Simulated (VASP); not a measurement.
Cost and result of VASP (PAW) for the bulk modulus of VN (rock salt). Static lattice, third-order Birch-Murnaghan fit over five volumes. The cost counts the five points of the equation of state, each on the mesh and cut-off of its row, so the ratios hold those differences too. With PBE it took about 2 core-minutes. Times come from single runs on busy shared machines, so they are rough: good to a factor of about 2.

| level | k-mesh | cut-off (eV) | bulk modulus (GPa) | cost over PBE |
|---|---|---|---|---|
| LDA | 15×15×15 | 520 | [?] | within a factor of 2 |
| PBEsol | 15×15×15 | 520 | 343 | within a factor of 2 |
| PBE | 15×15×15 | 520 | 314 | reference |
| r2SCAN | 15×15×15 | 520 | [?] | [?] |

### Question
What belongs in the gaps?

### Answer

- LDA, bulk modulus (GPa): 365
- r2SCAN, bulk modulus (GPa): 334
- r2SCAN, cost over PBE: about 6 times

Left out are levels that failed, ran on another kind of processor or have no fit band path; at most nine are shown.

The compound is VN in the rock salt structure, which distorts at low temperature.
